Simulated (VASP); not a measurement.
```xyz
4
Lattice="2.0650 -3.5767 0.0000 2.0650 3.5767 0.0000 0.0000 0.0000 5.7900" Properties=species:S:1:pos:R:3 pbc="T T T"
Mn     0.0000     0.0000     2.8950
Mn     0.0000     0.0000     0.0000
Sb     2.0650     1.1922     1.4475
Sb     2.0650    -1.1922     4.3425
```
Starting moments (μB, in the order of the record's atoms Mn Mn Sb Sb): 3.6 3.6 0.0 0.0.

The numbers are results of PBE GGA + U (Dudarev), VASP's PBE PAW potentials (set 64) (plane waves; VASP 6.6.1), not measurements. Settings: 400 eV cut-off, 8×8×5 Γ-centred mesh, first-order Methfessel-Paxton smearing of 0.10 eV, potentials Mn_pv Sb, U − J: Mn 4.00 eV.

The moments were started parallel, and other spin orders were not tried in this run.

Give the stress tensor in GPa (positive for a compressed cell).

```
7.28  0.00  0.00
0.00  7.28  0.00
0.00  0.00  9.23
```
The pressure is its mean diagonal, 7.93 GPa.

The compound is MnSb in the NiAs type structure. The cell was not relaxed at this level. The run is one of a series of settings (LDAU = .TRUE., LDAUJ = 0 0, LDAUL = 2 -1, LDAUTYPE = 2, LDAUU = 4.0 0 against the base run), some of them coarse on purpose.
